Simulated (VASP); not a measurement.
Method: HSE06 screened hybrid, VASP's PBE PAW potentials (set 64) (plane waves; VASP).

VASP input:

INCAR:
```
ISIF = 2   # forces and stress, cell fixed
LCHARG = F
HFSCREEN = 0.2   # 1/Angstrom
LASPH = T   # aspherical one-centre terms
SIGMA = 0.01   # width (eV)
ISYM = 3
PREC = Accurate
LREAL = F   # projection in real space or not
SYSTEM = CsSnBr3
GGA = PE   # PBE
LWAVE = F
AEXX = 0.25
NELM = 100
ISMEAR = 0
LMAXMIX = 4   # l cut-off of mixed one-centre charges
EDIFF = 1E-6
ENCUT = 300
PRECFOCK = Fast
LHFCALC = T
ALGO = Normal   # blocked Davidson
```

**KPOINTS**
```
K-points
0
Gamma
  1 1 1
```

### POSCAR
```
CsSnBr3
1
    5.9114140000     0.0000000000     0.0000000000
    0.0000000000     5.9114140000     0.0000000000
    0.0000000000     0.0000000000     5.9114140000
Cs Sn Br
1 1 3
Direct
  0.0000000000   0.0000000000   0.0000000000
  0.5000000000   0.5000000000   0.5000000000
  0.5000000000   0.0000000000   0.5000000000
  0.0000000000   0.5000000000   0.5000000000
  0.5000000000   0.5000000000   0.0000000000
```

POTCAR, in this order: Cs_sv Sn_d Br (PBE.64 set). Program: vasp_std.

The run wrote:

File OSZICAR:
```
       N       E                     dE             d eps       ncg     rms          rms(c)
DAV:   1    -0.376734503098E+04   -0.37673E+04   -0.15312E+04    60   0.109E+03
DAV:   2    -0.404975803230E+04   -0.28241E+03   -0.27700E+03    62   0.275E+02
DAV:   3    -0.408558591630E+04   -0.35828E+02   -0.35743E+02    64   0.110E+02
DAV:   4    -0.408641162027E+04   -0.82570E+00   -0.82531E+00    56   0.188E+01
DAV:   5    -0.235179436931E+02    0.40629E+04   -0.16666E+01    54   0.334E+01    0.665E+00
DAV:   6    -0.231135154773E+02    0.40443E+00   -0.26393E+00    54   0.738E+00    0.359E+00
DAV:   7    -0.231363566010E+02   -0.22841E-01   -0.56354E-01    72   0.273E+00    0.200E+00
DAV:   8    -0.231473889068E+02   -0.11032E-01   -0.46356E-02    62   0.855E-01    0.122E+00
DAV:   9    -0.231472218804E+02    0.16703E-03   -0.47059E-03    54   0.430E-01    0.680E-01
DAV:  10    -0.231468021321E+02    0.41975E-03   -0.24947E-03    62   0.274E-01    0.372E-01
DAV:  11    -0.231462270699E+02    0.57506E-03   -0.11168E-03    62   0.164E-01    0.215E-01
DAV:  12    -0.231456759281E+02    0.55114E-03   -0.47454E-04    62   0.105E-01    0.131E-01
DAV:  13    -0.231453134933E+02    0.36243E-03   -0.23775E-04    54   0.730E-02    0.844E-02
DAV:  14    -0.231451125109E+02    0.20098E-03   -0.12986E-04    62   0.515E-02    0.563E-02
DAV:  15    -0.231450078757E+02    0.10464E-03   -0.66969E-05    62   0.369E-02    0.384E-02
DAV:  16    -0.231449560102E+02    0.51865E-04   -0.35143E-05    62   0.266E-02    0.266E-02
DAV:  17    -0.231449290158E+02    0.26994E-04   -0.18592E-05    62   0.191E-02    0.187E-02
DAV:  18    -0.231449149732E+02    0.14043E-04   -0.97692E-06    54   0.138E-02    0.133E-02
DAV:  19    -0.231449076093E+02    0.73638E-05   -0.51792E-06    54   0.102E-02    0.956E-03
DAV:  20    -0.231449039612E+02    0.36482E-05   -0.27242E-06    54   0.739E-03    0.687E-03
DAV:  21    -0.231449018862E+02    0.20750E-05   -0.13721E-06    46   0.532E-03    0.489E-03
DAV:  22    -0.231449008764E+02    0.10098E-05   -0.83722E-07    38   0.404E-03    0.356E-03
DAV:  23    -0.231449003117E+02    0.56465E-06   -0.44157E-07    38   0.317E-03
   1 F= -.23144900E+02 E0= -.23144900E+02  d E =-.711296E-13
```

**OUTCAR**
```
------------------------ aborting loop because EDIFF is reached ----------------------------------------
  FORCE on cell =-STRESS in cart. coord.  units (eV):
  Direction    XX          YY          ZZ          XY          YZ          ZX
  --------------------------------------------------------------------------------------
  Total       -4.4292916     -4.4292916     -4.4292916      0.0000000     -0.0000000      0.0000000
  in kB      -34.3534795    -34.3534795    -34.3534795      0.0000000     -0.0000000      0.0000000
  external PRESSURE =     -34.3534795 kB  Pullay stress =       0.0000000 kB
  volume of cell :      206.57
      direct lattice vectors                 reciprocal lattice vectors
     5.911414000  0.000000000  0.000000000     0.169164264  0.000000000  0.000000000
     0.000000000  5.911414000  0.000000000     0.000000000  0.169164264  0.000000000
     0.000000000  0.000000000  5.911414000     0.000000000  0.000000000  0.169164264
  FREE ENERGIE OF THE ION-ELECTRON SYSTEM (eV)
  ---------------------------------------------------
  free  energy   TOTEN  =       -23.1449003117 eV

  energy  without entropy=      -23.1449003117  energy(sigma->0) =      -23.14490031

  exchange ACFDT corr.  =         0.00000000  see jH, gK, PRB 81, 115126
```
(Selected blocks of OUTCAR.)

OUTCAR:
```
 val. band max:       -1.8020968235   @ k =   0.0000   0.0000   0.0000

 cond. band min:       4.5327875990   @ k =   0.0000   0.0000   0.0000


 Fermi energy:        -1.7509157735

 k-point     1 :       0.0000    0.0000    0.0000
  band No.  band energies     occupation
      1     -22.6851      2.00000
      2     -22.3814      2.00000
      3     -22.3814      2.00000
      4     -22.3556      2.00000
      5     -22.3556      2.00000
      6     -22.3556      2.00000
      7     -15.4403      2.00000
      8     -14.9354      2.00000
      9     -14.9354      2.00000
     10      -8.5271      2.00000
     11      -8.5271      2.00000
     12      -8.5271      2.00000
     13      -4.8907      2.00000
     14      -4.0188      2.00000
     15      -4.0188      2.00000
     16      -4.0188      2.00000
     17      -1.9527      2.00000
     18      -1.9527      2.00000
     19      -1.9527      2.00000
     20      -1.8021      2.00000
     21      -1.8021      2.00000
     22      -1.8021      2.00000
     23       4.5328      0.00000
     24       5.6097      0.00000
     25       5.6097      0.00000
     26       6.3163      0.00000
```

At this cut-off the stress carries a Pulay error, which pulls relaxed volumes low. Unless said otherwise, spin-orbit coupling is left out, though it shifts the bands of the heavy elements here.

The structure comes from a computed database's CsSnBr3 entry; how it stands against other phases isn't given here. The cell was not relaxed at this level. The k-mesh is coarse (spacing up to 1.06 per Å, 2π included), so the numbers may not be converged in it. The run is one of a series of settings (KPOINTS 1×1×1 Γ-centred mesh against the base run), some of them coarse on purpose.
